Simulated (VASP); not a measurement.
Method: LDA (Ceperley-Alder, Perdew-Zunger), VASP's LDA PAW potentials (set 64) (plane waves; VASP).

Input for VASP

KPOINTS:
```
Automatic mesh
0
Gamma
4 4 1
0 0 0
```

**KPOINTS_OPT**
```
k-points along high-symmetry lines
6
Line-mode
Reciprocal
  0.000000   0.000000   0.000000 ! GAMMA
  0.000000   0.500000   0.000000 ! X

  0.000000   0.500000   0.000000 ! X
  0.500000   0.500000   0.000000 ! M

  0.500000   0.500000   0.000000 ! M
  0.000000   0.000000   0.000000 ! GAMMA

  0.000000   0.000000   0.000000 ! GAMMA
  0.000000   0.000000   0.500000 ! Z

  0.000000   0.000000   0.500000 ! Z
  0.000000   0.500000   0.500000 ! R

  0.000000   0.500000   0.500000 ! R
  0.500000   0.500000   0.500000 ! A

  0.500000   0.500000   0.500000 ! A
  0.000000   0.000000   0.500000 ! Z

  0.000000   0.500000   0.000000 ! X
  0.000000   0.500000   0.500000 ! R

  0.500000   0.500000   0.000000 ! M
  0.500000   0.500000   0.500000 ! A
```

POSCAR:
```
AuI
1
    4.4094000000     0.0000000000     0.0000000000
    0.0000000000     4.4094000000     0.0000000000
    0.0000000000     0.0000000000    14.2006200000
Au I
4 4
Direct
  0.7500000000   0.2500000000   0.7500000000
  0.2500000000   0.2500000000   0.2500000000
  0.2500000000   0.7500000000   0.7500000000
  0.7500000000   0.7500000000   0.2500000000
  0.0000000000   0.5000000000   0.6019000000
  0.0000000000   0.5000000000   0.1019000000
  0.5000000000   0.0000000000   0.3981000000
  0.5000000000   0.0000000000   0.8981000000
```

**INCAR**
```
SYSTEM = AuI
PREC = Accurate
ENCUT = 300
EDIFF = 1E-6
NELM = 100
ALGO = Normal
LREAL = .FALSE.
LASPH = .TRUE.
ISMEAR = -1
SIGMA = 0.05
LMAXMIX = 6
LWAVE = .FALSE.
LCHARG = .FALSE.
ISIF = 2
```

POTCAR, in this order: Au I (LDA.64 set). Program: vasp_std.

At this cut-off the stress carries a Pulay error, which pulls relaxed volumes low. Unless said otherwise, spin-orbit coupling is left out, though it shifts the bands of the heavy elements here.

What does the run give for the energy per atom (σ→0), pressure, largest force, band gap (over mesh and band path)?

```
Quantity                                    Result
----------------------------------  --------------
energy per atom (σ→0)               -3.149 eV/atom
band gap (over mesh and band path)         1.61 eV
pressure                                 -3.26 GPa
largest force                           0.454 eV/Å
```

The structure comes from a computed database's AuI entry (P4_2/ncm); how it stands against other phases isn't given here. The cell was not relaxed at this level. The k-mesh is coarse (spacing up to 0.44 per Å, 2π included), so the numbers may not be converged in it.
